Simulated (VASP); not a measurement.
A convergence study with VASP on Au (fcc): a few settings are varied, all else stays as given below, so the limit is that of these other settings. The cell's lengths are 1 % over those of the tabulated start, but still below PBE's equilibrium, so the converged pressure is positive (compression).

```
CELL_PARAMETERS angstrom
      0.00000     2.06040     2.06040
      2.06040     0.00000     2.06040
      2.06040     2.06040     0.00000
ATOMIC_POSITIONS crystal
  Au 0.00000 0.00000 0.00000
```

Level of theory: PBE GGA, VASP's PBE PAW potentials (set 64) (plane waves; VASP). The last row used: ADDGRID = .TRUE., 500 eV cut-off, 17×17×17 Γ-centred mesh, first-order Methfessel-Paxton smearing of 0.10 eV, potentials Au.

```
setting                                         E (eV/atom)  pressure (GPa)  plane waves
----------------------------------------------  -----------  --------------  -----------
ADDGRID = unset, ENCUT = 200, PREC = Low            -3.1392          -22.56          125
ADDGRID = unset, ENCUT = 200, PREC = Normal         -3.1385          -22.53          125
ADDGRID = .TRUE., ENCUT = 200, PREC = Normal        -3.1385          -22.53          125
ADDGRID = .TRUE., ENCUT = 200, PREC = Accurate      -3.1280          -22.45          125
ADDGRID = unset, ENCUT = 300, PREC = Low            -3.2198            3.10          216
ADDGRID = unset, ENCUT = 300, PREC = Normal         -3.2190            3.10          216
ADDGRID = .TRUE., ENCUT = 300, PREC = Normal        -3.2190            3.10          216
ADDGRID = .TRUE., ENCUT = 300, PREC = Accurate            ?               ?          216
ADDGRID = unset, ENCUT = 400, PREC = Low                  ?            3.78          331
ADDGRID = unset, ENCUT = 400, PREC = Normal         -3.2135            3.78          331
ADDGRID = .TRUE., ENCUT = 400, PREC = Normal        -3.2135            3.78          331
ADDGRID = .TRUE., ENCUT = 400, PREC = Accurate      -3.2135            3.78          331
ADDGRID = unset, ENCUT = 500, PREC = Low            -3.2141            3.75          459
ADDGRID = unset, ENCUT = 500, PREC = Normal         -3.2136            3.75          459
ADDGRID = .TRUE., ENCUT = 500, PREC = Normal        -3.2136            3.75          459
ADDGRID = .TRUE., ENCUT = 500, PREC = Accurate      -3.2136            3.75          459
```

Task: Complete the blanks.

Result: 
- ADDGRID = unset, ENCUT = 400, PREC = Low, E (eV/atom): -3.2144
- ADDGRID = .TRUE., ENCUT = 300, PREC = Accurate, E (eV/atom): -3.2189
- ADDGRID = .TRUE., ENCUT = 300, PREC = Accurate, pressure (GPa): 3.08

Left out are rungs that failed or repeat a setting and relaxations that didn't move; long series are thinned to 24 rows.

The compound is Au in the fcc structure. The cell was not relaxed at this level.
